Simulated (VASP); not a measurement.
Computed with PBE GGA, VASP's PBE PAW potentials (set 64) (plane waves; VASP).

A VASP calculation is set up with these files.

INCAR:
```
! general
SYSTEM  = SnS2
PREC    = Accurate
ENCUT   = 520
LREAL   = F
LASPH   = T   ! aspherical one-centre terms

! electronic loop
EDIFF   = 1E-6   ! SCF stop (eV)
NELM    = 100
ALGO    = Normal   ! blocked Davidson
LMAXMIX = 4

! smearing
ISMEAR  = 0   ! Gaussian
SIGMA   = 0.05

! functional
GGA     = PE

! ions
ISIF    = 2

! output
LWAVE   = F
LCHARG  = F
```

File KPOINTS:
```
Automatic mesh
0
Gamma
6 6 4
0 0 0
```

POSCAR:
```
SnS2
1
    1.8615000000    -3.2242130000     0.0000000000
    1.8615000000     3.2242130000     0.0000000000
    0.0000000000     0.0000000000     6.0180000000
Sn S
1 2
Direct
  0.0000000000   0.0000000000   0.0000000000
  0.3333330000   0.6666670000   0.2500000000
  0.6666670000   0.3333330000   0.7500000000
```

POTCAR, in this order: Sn S (PBE.64 set). Program: vasp_std.

**Question.** What will the output report for the number of irreducible k-points (NKPTS), number of bands (NBANDS), largest plane-wave count, number of space-group operations, FFT grid (NGX, NGY, NGZ)?

**Answer.** 
```json
{
  "number of irreducible k-points (NKPTS)": "24",
  "number of bands (NBANDS)": "12",
  "largest_plane_wave_count": "1965",
  "number_of_space_group_operations": "12",
  "FFT grid (NGX, NGY, NGZ)": "28 × 28 × 48"
}
```

The compound is SnS2 in the 1T layered structure. The cell was not relaxed at this level. The run is one of a series of settings (ENCUT = 520, POTCAR Sn S (PBE.64 set) against the base run), some of them coarse on purpose.
